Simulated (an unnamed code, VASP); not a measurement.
# CsPbCl3: VASP beside the unnamed code

Aim: how closely do two programs agree when they are given the same cell, functional and k mesh? The cell is generated by rule, not measured, and may not be a known phase. The cell is taken from a series of runs on this material, whose earlier steps may have relaxed, scaled, displaced or heated it; both programs get it as it stands.

Program: the unnamed code. Level of theory: plane waves, with VASP 6.6.1 beside it; PBEsol. Results are calculated unless marked as measured.

## Step 1: The structure

Symmetry: Pm-3m, No. 221, cubic system. Conventional cell: a = 5.626 Å, b = 5.626 Å, c = 5.626 Å, α = 90.00°, β = 90.00°, γ = 90.00°. Cs has 12 Cl at 3.98 Å nearest. Pb has 6 Cl at 2.81 Å nearest. Nearest to Cl lie 2 Pb at 2.81 Å and 4 Cs at 3.98 Å. Farther neighbours and most contacts between anions are not listed.

## Step 2: unnamed code: relaxation of cell and atoms, PBEsol, pair 1

The unnamed code runs on its PAW soft_1 files.

The relaxed volume is the usual yardstick between codes: in a stiff, nearly cubic crystal its relative difference is about their pressure difference at one cell divided by the bulk modulus.

File input.yaml:

```yaml
crystal:
  lattice:
    - [5.6256294216, 0.0, 0.0]
    - [0.0, 5.6256294216, 0.0]
    - [0.0, 0.0, 5.6256294216]
  atoms:
    - { symbol: Cs, position: [0.0, 0.0, 0.0] }
    - { symbol: Pb, position: [0.5, 0.5, 0.5] }
    - { symbol: Cl, position: [0.5, 0.5, 0.0] }
    - { symbol: Cl, position: [0.5, 0.0, 0.5] }
    - { symbol: Cl, position: [0.0, 0.5, 0.5] }
kpoints:
  mp_grid: { grid: [4, 4, 4] }
hamiltonian:
  xc: pbesol
  pseudopotentials: { kind: paw, paw: { folder: soft_1 }, xc_functional: pbe }
scf:
  occupations: { method: gaussian, width: 0.02 }
output:
  forces: true
  stress: true
  eigenvalues: true
  write_density: true
  write_potential: true
  elf: true
  volumetric_format: npy
relax:
  adjacent_minimum: "off"
  f_tol: 0.005
  max_steps: 80
  cell: { stress_tol: 0.05 }
```

Started as:

```bash
$ dft run input.yaml --threads 4 --pin off --max-ram 16384MiB --backend cpu --events-out ev --progress --plain --runs-dir out
```

Numbers of over 12 decimals in the logs are rounded to 6 here.

Log:

```text
Engine: dft, aarch64-unknown-linux-gnu
Pseudopotentials: kind: paw
Pseudopotential: Cs, paw, valence charge 9, recommended cutoff 420 eV (normal), soft_1/Cs.paw
Pseudopotential: Pb, paw, valence charge 14, recommended cutoff 420 eV (normal), soft_1/Pb.paw
Pseudopotential: Cl, paw, valence charge 7, recommended cutoff 420 eV (normal), soft_1/Cl.paw
Functional definition: PBEsol
  exchange = pbesol_x
  correlation = pbesol_c
Crystal: 5 atoms, lattice volume = 178.038 Å³
Basis set: ecut = 420 eV, 3431 PW (Γ), exchange–correlation on 80×80×80 points (8 copies of the dense FFT grid, shifted against one another)
Bands: 27, of which v1, the nominal top of the filled ones, is band 22 counted from 1 (21 counted from 0)
Symmetry: 48 space group operations
Space group: Pm-3m (ITA 221), of the structure as read, at distance tolerance 5.6e-5 Å
k-points: 10 of 64
Non-local potential: Cs, projectors of the file, l = 0: 3, l = 1: 2, l = 2: 2, l = 3: 2
Non-local potential: Pb, projectors of the file, l = 0: 2, l = 1: 2, l = 2: 2, l = 3: 1
Non-local potential: Cl, projectors of the file, l = 0: 2, l = 1: 2, l = 2: 1
PAW form: soft (Blöchl's): semilocal exchange-correlation on the pseudo side does not see the compensation charge
PAW frozen core: Cs, regenerated for the run's functional, and the local potential with it (the file was generated under x = pbe(κ = 0.804, μ = 0.219515), c = pbe(β = 0.066725))
PAW frozen core: Pb, regenerated for the run's functional, and the local potential with it (the file was generated under x = pbe(κ = 0.804, μ = 0.219515), c = pbe(β = 0.066725))
PAW frozen core: Cl, regenerated for the run's functional, and the local potential with it (the file was generated under x = pbe(κ = 0.804, μ = 0.219515), c = pbe(β = 0.066725))
PAW one-centre angular grid: Cs, 194 points (default); XC on 64 Gauss nodes
PAW one-centre angular grid: Pb, 590 points (default); XC on 64 Gauss nodes
PAW one-centre angular grid: Cl, 110 points (default); XC on 64 Gauss nodes
Initial density: superposition of atomic densities (chi_scale 0.1, normalization cell, long waves kept (reshape's long-wave potential 0.01 eV rms))
Initial wavefunctions: pseudopotential atomic-orbital guess
Functional: x = pbesol(κ = 0.804, μ = 0.123457), c = pbesol(β = 0.046)
SCF iter   1: F=—  HF=-20534.031342 eV  |F-HF|=—  |Δ(HF+E_count)|=         —  Δρ=2.38e-2  dr2=2.19e0  ethr=3.10e-3  ⟨swp⟩=7.1  Hψ=1372  notcnv=0
preconditioner: auto → Resta (q_TF=auto, 2.161 Å⁻¹)  ε∞=3.0  [insulator: Δε(μ)=1.514 eV  Ē_g=12.623 eV  σ=0.020 eV  W_gap=1.00  n_scr=26 (ndim 8)  ℏωp=18.0 eV  f_vac=0.015  D(μ)=0.00/eV (n_scr^D=0)  ε∞_Penn≈3.0]
SCF iter   2: F=—  HF=-20533.293240 eV  |F-HF|=—  |Δ(HF+E_count)|=   7.38e-1  Δρ=1.09e-2  dr2=6.75e-1  ethr=3.10e-3  ⟨swp⟩=3.7  Hψ=604  notcnv=0  defer=10
SCF iter   3: F=—  HF=-20532.973168 eV  |F-HF|=—  |Δ(HF+E_count)|=   3.20e-1  Δρ=3.16e-3  dr2=4.96e-2  ethr=1.53e-3  ⟨swp⟩=4.0  Hψ=631  notcnv=0  defer=10
SCF iter   4: F=—  HF=-20532.956579 eV  |F-HF|=—  |Δ(HF+E_count)|=   1.66e-2  Δρ=1.15e-3  dr2=3.32e-3  ethr=1.13e-4  ⟨swp⟩=3.7  Hψ=559  notcnv=0  defer=10
SCF iter   5: F=—  HF=-20532.957714 eV  |F-HF|=—  |Δ(HF+E_count)|=   1.13e-3  Δρ=1.93e-4  dr2=6.83e-5  ethr=7.54e-6  ⟨swp⟩=2.6  Hψ=453  notcnv=0  defer=10
SCF iter   6: F=—  HF=-20532.957859 eV  |F-HF|=—  |Δ(HF+E_count)|=   1.44e-4  Δρ=3.00e-5  dr2=1.81e-6  ethr=1.55e-7  ⟨swp⟩=2.1  Hψ=480  notcnv=0  defer=10
SCF iter   7: F=—  HF=-20532.957861 eV  |F-HF|=—  |Δ(HF+E_count)|=   1.99e-6  Δρ=8.89e-6  dr2=1.01e-7  ethr=4.11e-9  ⟨swp⟩=2.0  Hψ=470  notcnv=0  defer=10
SCF iter   8: F=-20532.957861 eV  HF=-20532.957861 eV  |F-HF|=3.43e-9  |Δ(HF+E_count)|=   1.55e-7  Δρ=1.09e-6  dr2=2.63e-9  ethr=2.27e-10  ⟨swp⟩=18.6  Hψ=2455  notcnv=0
SCF 1 converged in 8 iterations: F = -20532.957861 eV  dr2 = 2.63e-9
  greatest PAW one-centre occupation: 0.983 electrons in one spin orbital (limit 2), on the Pb atom at site 1 (counted from 0), in its partial waves of l = 2
relax step   1: F+E_penalty+E_count = -20532.95786078 eV  Δ(F+E_penalty+E_count) = +0.000e0 eV  max|allowed force component| = 8.433e-29 eV/Å  Δτ_max = 0.0000 Å  P = -0.006 GPa  Ω = 178.038 Å³  (8 SCF iters, dr2 threshold 1.00e-7 eV, accepted)
Initial density: handed on by an earlier stage of this run
Initial wavefunctions: pseudopotential atomic-orbital guess (no wavefunctions were taken with the density)
iter 1 solved again at ethr=1.47e-7 eV; its pass at ethr=3.10e-3 eV (dr2=6.49e-5 eV) is discarded
SCF iter   1: F=—  HF=-20532.957828 eV  |F-HF|=—  |Δ(HF+E_count)|=         —  Δρ=1.22e-6  dr2=3.14e-9  ethr=1.47e-7  ⟨swp⟩=3.9  Hψ=2411  notcnv=0
eigensolver tolerance schedule: the retry pair's looser diagonalisation over-reported the residual by 20658.14 of it (diagonalisation noise at 56.03 of the residual, at the tolerance the schedule requests for it); recorded, not acted on — ethr = c·dr2/N_el stays at c = 1.0e-1
preconditioner: auto → Resta (q_TF=auto, 2.161 Å⁻¹)  ε∞=2.9  [insulator: Δε(μ)=1.854 eV  Ē_g=13.106 eV  σ=0.020 eV  W_gap=1.00  n_scr=26 (ndim 8)  ℏωp=18.0 eV  f_vac=0.062  D(μ)=0.00/eV (n_scr^D=0)  ε∞_Penn≈2.9]
SCF iter   2: F=—  HF=-20532.957861 eV  |F-HF|=—  |Δ(HF+E_count)|=   3.33e-5  Δρ=7.15e-7  dr2=8.43e-10  ethr=7.14e-12  ⟨swp⟩=3.8  Hψ=715  notcnv=0
SCF iter   3: F=—  HF=-20532.957861 eV  |F-HF|=—  |Δ(HF+E_count)|=   1.45e-9  Δρ=3.03e-7  dr2=1.86e-10  ethr=1.92e-12  ⟨swp⟩=2.0  Hψ=378  notcnv=0
SCF iter   4: F=-20532.957861 eV  HF=-20532.957861 eV  |F-HF|=1.82e-11  |Δ(HF+E_count)|=  4.33e-10  Δρ=8.03e-8  dr2=9.87e-12  ethr=1.00e-12  ⟨swp⟩=8.3  Hψ=1534  notcnv=0
SCF 2 converged in 4 iterations: F = -20532.957861 eV  dr2 = 9.87e-12
relax step   2: F+E_penalty+E_count = -20532.95786079 eV  Δ(F+E_penalty+E_count) = -8.949e-10 eV  max|allowed force component| = 2.540e-29 eV/Å  Δτ_max = 0.0000 Å  P = -0.006 GPa  Ω = 178.038 Å³  stress off target by 5.89e-3 GPa  SCF on the basis re-selected at this cell (its energy is not comparable with the rows above)  (4 SCF iters)
basis re-selected at this cell: Δ(F+E_penalty+E_count) = -8.949e-10 eV, ΔP = -0.000 GPa vs the last step (what re-selecting the basis moved, of the pressure what is left beyond the Pulay correction that the steps carried, after the strain that the cell walked since its last selection, with what the two solves' SCF thresholds leave and, on support functions, any second-order correction that the steps lacked; it is no  [...]
SCF converged after 4 iterations
Free energy (F): -20532.957861 eV
Harris-Foulkes:  -20532.957861 eV  (|F-HF|=1.82e-11)
Internal energy: -20532.957861 eV  (E = F + TS)
E sigma→0 (E₀):  -20532.957861 eV
Fermi energy:    4.813475 eV
--- Per-component energies (eV) ---
  E_band       = -240.001425
  E_kinetic    = 892.624925
  E_local      = -2621.492624  (includes V_loc(G=0)·N_el)
  E_nonlocal   = 426.007085
  E_hartree    = 984.800172
  E_xc         = -702.560905
  E_vxc        = -624.678038  (∫ρ·V_xc dr)
  E_paw        = -17141.307465  (= ΣΔE_a)
  E_vpaw       = -282.063360  (= ΣTr[D̂ρ^β])
  E_aug_tail   = 0.000333  (compensation charges beyond the density's cutoff)
  E_ewald      = -2371.471012
  E_core_change = 0.441631  (= ΣΔE_core)
  E_smearing   = -0.000000  (= −TS)
  E_closure    = -0.000000  (closes the sum)
  Σ components = -20532.957861   (vs F -20532.957861, Δ=0.00e0)
--- Forces (eV/Å), atoms counted from 1 ---
  atom   1  Cs     0.00000000     0.00000000     0.00000000
  atom   2  Pb     0.00000000     0.00000000     0.00000000
  atom   3  Cl    -0.00000000     0.00000000     0.00000000
  atom   4  Cl    -0.00000000    -0.00000000    -0.00000000
  atom   5  Cl     0.00000000     0.00000000    -0.00000000
  max |Σ_I F_I| component: 4.13e-29 eV/Å
--- Stress (GPa, compression-positive) ---
       -0.005891      -0.000000       0.000000
        0.000000      -0.005891       0.000000
        0.000000       0.000000      -0.005891
  P = ⅓ Tr σ = -0.0059 GPa (-0.059 kbar)
--- Band table (eV; the first three rows and the last of 10) ---
  k-point 0: bands = [... 18 lower, 1.3433, 1.4472, 1.4472, 1.4472, 7.1578, 8.1742, 8.1742, 9.0572, ... 1 higher]
  k-point 1: bands = [... 18 lower, 1.2926, 1.3929, 1.3929, 1.5282, 7.6600, 8.4605, 8.5801, 8.6914, ... 1 higher]
  k-point 2: bands = [... 18 lower, 1.2411, 1.3390, 1.3390, 2.2377, 6.8312, 8.5338, 9.0889, 9.1451, ... 1 higher]
  k-point 9: bands = [... 18 lower, 1.7709, 1.7709, 1.7709, 3.8864, 5.7408, 5.7408, 5.7408, 8.9239, ... 1 higher]
--- Relaxed structure (1 steps of the walk, 1 accepted, 1 SCFs on fresh bases) ---
  F+E_penalty+E_count = -20532.95786079 eV   max|allowed force component| = 2.540e-29 eV/Å   (the final SCF, on the basis selected at the relaxed cell)
  cell:  # Å, volume = 178.0383 Å³
    - [5.6256294216, 0.0, 0.0]
    - [0.0, 5.6256294216, 0.0]
    - [0.0, 0.0, 5.6256294216]
  atoms:
    - { symbol: Cs, position: [0.0, 0.0, 0.0] }
    - { symbol: Pb, position: [0.5, 0.5, 0.5] }
    - { symbol: Cl, position: [0.5, 0.5, 0.0] }
    - { symbol: Cl, position: [0.5, 0.0, 0.5] }
    - { symbol: Cl, position: [0.0, 0.5, 0.5] }
```

Wall time 2.9 s (4 threads of Arm Neoverse V1, shared host); peak memory 0.48 GiB.

## Step 3: VASP: relaxation of cell and atoms, PBEsol, pair 1

The same cell, functional, mesh and smearing now go to VASP, with its own data sets.

Lines of VASP's logs that name or quote its potential files are left out.

File INCAR:

```
SYSTEM = CsPbCl3
PREC = Accurate
ENCUT = 500
EDIFF = 1E-07
NELM = 120
ISMEAR = 0
SIGMA = 0.02
LREAL = .FALSE.
ALGO = Normal
GGA = PS
NBANDS = 28
LORBIT = 11
LWAVE = .FALSE.
LCHARG = .FALSE.
ISIF = 3
IBRION = 2
NSW = 80
EDIFFG = -0.005
LASPH = .TRUE.
GGA_COMPAT = .FALSE.
NELMIN = 4
EFERMI = MIDGAP
KPAR = 2
```

File POSCAR:

```
CsPbCl3
1.0
    5.6256290000      0.0000000000      0.0000000000
    0.0000000000      5.6256290000      0.0000000000
    0.0000000000      0.0000000000      5.6256290000
Cs Pb Cl
1 1 3
Direct
    0.0000000000      0.0000000000      0.0000000000
    0.5000000889      0.5000000889      0.5000000889
    0.5000000889      0.5000000889      0.0000000000
    0.5000000889      0.0000000000      0.5000000889
    0.0000000000      0.5000000889      0.5000000889
```

File KPOINTS:

```
Automatic mesh
0
Gamma
4 4 4
0 0 0
```

Potentials, in the order of the species: Cs_sv, Pb_d and Cl (PBE family, release 64).

Started as:

```bash
$ mpirun -np 2 vasp_std
```

Log:

```text
[banner, memory and clock lines left out]
running    2 mpi-ranks, on    1 nodes
 distrk:  each k-point on    1 cores,    2 groups
 distr:  one band on    1 cores,    1 groups

 POSCAR found type information on POSCAR CsPbCl
 POSCAR found :  3 types and       5 ions
|                                                                             |
|               ----> ADVICE to this user running VASP <----                  |
|                                                                             |
|     You enforced a specific xc type in the INCAR file but a different       |
|     [... a line on the potential file left out ...]
|     I HOPE YOU KNOW WHAT YOU ARE DOING!                                     |
|                                                                             |

 LDA part: xc-table for (Slater+PW92), standard interpolation
 POSCAR, INCAR and KPOINTS ok, starting setup
 FFT: planning ... GRIDC
 FFT: planning ... GRID_SOFT
 FFT: planning ... GRID
 WAVECAR not read
 entering main loop
       N       E                     dE             d eps       ncg     rms          rms(c)
DAV:   1     0.408679443163E+03    0.40868E+03   -0.18954E+04   560   0.139E+03
DAV:   2     0.305823617454E+02   -0.37810E+03   -0.36319E+03   668   0.326E+02
DAV:   3    -0.169915108367E+02   -0.47574E+02   -0.47124E+02   696   0.126E+02
DAV:   4    -0.190073722881E+02   -0.20159E+01   -0.20067E+01   712   0.317E+01
DAV:   5    -0.190806041053E+02   -0.73232E-01   -0.73190E-01   756   0.538E+00    0.524E+00
DAV:   6    -0.183864370976E+02    0.69417E+00   -0.13405E+00   752   0.125E+01    0.330E+00
DAV:   7    -0.183502098277E+02    0.36227E-01   -0.50697E-01   820   0.434E+00    0.159E+00
DAV:   8    -0.183592936929E+02   -0.90839E-02   -0.68507E-02   792   0.215E+00    0.255E-01
DAV:   9    -0.183585822200E+02    0.71147E-03   -0.13852E-02   820   0.961E-01    0.125E-01
DAV:  10    -0.183590329413E+02   -0.45072E-03   -0.14799E-03   684   0.251E-01    0.418E-02
DAV:  11    -0.183591129961E+02   -0.80055E-04   -0.16352E-04   724   0.962E-02    0.113E-02
DAV:  12    -0.183591172096E+02   -0.42135E-05   -0.30130E-05   752   0.636E-02    0.479E-03
DAV:  13    -0.183591171619E+02    0.47683E-07   -0.23532E-06   808   0.148E-02    0.209E-03
DAV:  14    -0.183591172716E+02   -0.10967E-06   -0.53432E-07   640   0.733E-03    0.405E-04
DAV:  15    -0.183591173019E+02   -0.30301E-07   -0.35259E-08   444   0.157E-03
   1 F= -.18359117E+02 E0= -.18359117E+02  d E =-.183591E+02
 curvature:   0.00 expect dE= 0.000E+00 dE for cont linesearch  0.000E+00
 trial: gam= 0.00000 g(F)=  0.000E+00 g(S)=  0.741E-04 ort = 0.000E+00 (trialstep = 0.100E+01)
 search vector abs. value=  0.741E-04
 bond charge predicted
       N       E                     dE             d eps       ncg     rms          rms(c)
DAV:   1    -0.183599149878E+02   -0.79772E-03   -0.19917E-02   764   0.145E+00    0.155E-01
DAV:   2    -0.183592556758E+02    0.65931E-03   -0.13886E-03   756   0.357E-01    0.508E-02
DAV:   3    -0.183591559801E+02    0.99696E-04   -0.38015E-04   716   0.192E-01    0.243E-02
DAV:   4    -0.183591568627E+02   -0.88258E-06   -0.13045E-05   864   0.285E-02    0.134E-02
DAV:   5    -0.183591588690E+02   -0.20062E-05   -0.26688E-06   660   0.157E-02    0.362E-03
DAV:   6    -0.183591597254E+02   -0.85647E-06   -0.29712E-07   592   0.410E-03    0.621E-04
DAV:   7    -0.183591597807E+02   -0.55240E-07   -0.32872E-08   404   0.173E-03
   2 F= -.18359160E+02 E0= -.18359160E+02  d E =-.424788E-04
 trial-energy change:   -0.000042  1 .order   -0.000043   -0.000074   -0.000011
 step:   1.1770(harm=  1.1770)  dis= 0.00000  next Energy=   -18.359161 (dE=-0.436E-04)
 reached required accuracy - stopping structural energy minimisation
```

Parts of OUTCAR (step 3):

```text
ion  position               nearest neighbor table
   1  0.000  0.000  0.000-
   2  0.500  0.500  0.500-   3 2.81   4 2.81   5 2.81   3 2.81   4 2.81   5 2.81
   3  0.500  0.500  0.000-   2 2.81   2 2.81
   4  0.500  0.000  0.500-   2 2.81   2 2.81
   5  0.000  0.500  0.500-   2 2.81   2 2.81

  LATTYP: Found a simple cubic cell.
 ALAT       =     5.6256290000

 Subroutine GETGRP returns: Found 48 space group operations
 (whereof 48 operations were pure point group operations)

The static configuration has the point symmetry O_h .

 Found     10 irreducible k-points:

   k-points           NKPTS =     10   k-points in BZ     NKDIM =     10   number of bands    NBANDS=     28

   dimension x,y,z NGX =    42 NGY =   42 NGZ =   42
   dimension x,y,z NGXF=    84 NGYF=   84 NGZF=   84

   ENCUT  =  500.0 eV  36.75 Ry    6.06 a.u.  10.26 10.26 10.26*2*pi/ulx,y,z

   NELECT =      44.0000    total number of electrons

 k-points in reciprocal lattice and weights: Automatic mesh
   0.00000000  0.00000000  0.00000000       0.016
   0.25000000  0.00000000  0.00000000       0.094
   0.50000000  0.00000000  0.00000000       0.047
   0.25000000  0.25000000  0.00000000       0.188
   0.50000000  0.25000000  0.00000000       0.188
   0.50000000  0.50000000  0.00000000       0.047
   0.25000000  0.25000000  0.25000000       0.125
   0.50000000  0.25000000  0.25000000       0.188
   0.50000000  0.50000000  0.25000000       0.094
   0.50000000  0.50000000  0.50000000       0.016

 average (electrostatic) potential at core
       1 -49.1926       2 -95.2067       3 -93.6212       4 -93.6212       5 -93.6212

 E-fermi :   2.5149

 k-point     1 :       0.0000    0.0000    0.0000
  band No.  band energies     occupation
    ...
     18      -0.9694      2.00000
     19      -0.9694      2.00000
     20      -0.8647      2.00000
     21      -0.8647      2.00000
     22      -0.8647      2.00000
     23       4.8494      0.00000
     24       5.8651      0.00000
     25       5.8651      0.00000
     26       6.7610      0.00000
     27       6.7610      0.00000
    ...

 k-point     2 :       0.2500    0.0000    0.0000
  band No.  band energies     occupation
    ...
     18      -1.0206      2.00000
     19      -1.0206      2.00000
     20      -0.9197      2.00000
     21      -0.9197      2.00000
     22      -0.7808      2.00000
     23       5.3527      0.00000
     24       6.1601      0.00000
     25       6.2733      0.00000
     26       6.3937      0.00000
     27       6.8649      0.00000
    ...

 k-point     3 :       0.5000    0.0000    0.0000
  band No.  band energies     occupation
    ...
     18      -1.0721      2.00000
     19      -1.0721      2.00000
     20      -0.9745      2.00000
     21      -0.9745      2.00000
     22      -0.0626      2.00000
     23       4.5316      0.00000
     24       6.2296      0.00000
     25       6.7814      0.00000
     26       6.8506      0.00000
     27       6.8506      0.00000
    ...

  Total       -0.0076057     -0.0076057     -0.0076057      0.0000000      0.0000000     -0.0000000
  in kB       -0.0685446     -0.0685446     -0.0685446      0.0000000      0.0000000     -0.0000000
  external PRESSURE =      -0.0685446 kB  Pullay stress =       0.0000000 kB

  energy-cutoff  :      500.00
  volume of cell :      177.78
      direct lattice vectors                 reciprocal lattice vectors
     5.622883229 -0.000000000 -0.000000000     0.177844703 -0.000000000  0.000000000
     0.000000000  5.622883229  0.000000000     0.000000000  0.177844703  0.000000000
    -0.000000000 -0.000000000  5.622883229     0.000000000 -0.000000000  0.177844703

 POSITION                                       TOTAL-FORCE (eV/Angst)
 -----------------------------------------------------------------------------------
      0.00000      0.00000      0.00000         0.000000     -0.000000      0.000000
      2.81144      2.81144      2.81144        -0.000000      0.000000      0.000000
      2.81144      2.81144      0.00000        -0.000000     -0.000000      0.000000
      2.81144     -0.00000      2.81144         0.000000      0.000000      0.000000
      0.00000      2.81144      2.81144        -0.000000      0.000000      0.000000
 -----------------------------------------------------------------------------------
    total drift:                               -0.001552     -0.001552     -0.001552

  FREE ENERGIE OF THE ION-ELECTRON SYSTEM (eV)
  ---------------------------------------------------
  free  energy   TOTEN  =       -18.3591597807 eV

  energy  without entropy=      -18.3591597807  energy(sigma->0) =      -18.35915978

 reached required accuracy - stopping structural energy minimisation

 total charge
# of ion       s       p       d       tot
------------------------------------------
    1        1.841   4.701   0.011   6.553
    2        1.508   0.442   9.859  11.808
    3        1.590   3.500   0.000   5.090
    4        1.590   3.500   0.000   5.090
    5        1.590   3.500   0.000   5.090
--------------------------------------------------
tot          8.117  15.642   9.870  33.629

[... 3 further parts left out ...]
```

The PAW data sets were made with PBE, which is usual practice but a small mismatch for other functionals. The run keeps the 48 symmetry operations of its start, so it cannot find a distortion of lower symmetry.

## Step 4: Side by side

Known differences besides the potentials themselves: the cutoff is 420 eV in the unnamed code and 500 eV in VASP; the unnamed code makes its cores anew for this functional, VASP keeps those of its PBE data sets; the unnamed code adds a Pulay correction to the stress that steers its cell, VASP none. Total energies have different zeros and are not compared.

The two programs side by side:

```
                                         quantity  unnamed   VASP  difference
                                      volume (Å³)  178.04  177.78     +0.15 %
edge a after relaxation, in the typed setting (Å)   5.626   5.623     +0.05 %
```

(Continued in part 2 of 2.)

[Lines on the potential files, build, host, timing and source positions are cut from VASP's logs without a mark.]

[Logs are printed without paths, hosts, clocks, repeated set-up lines and the standing remarks that a program may print on its own settings, such as how far it seeks lower states.]

[Hosts, paths, dates, database ids (printed as entryN), source tags and the programs' standing remarks are cut or masked in the printed files.]

[VASP runs that did not converge can be left out without a line of their own.]
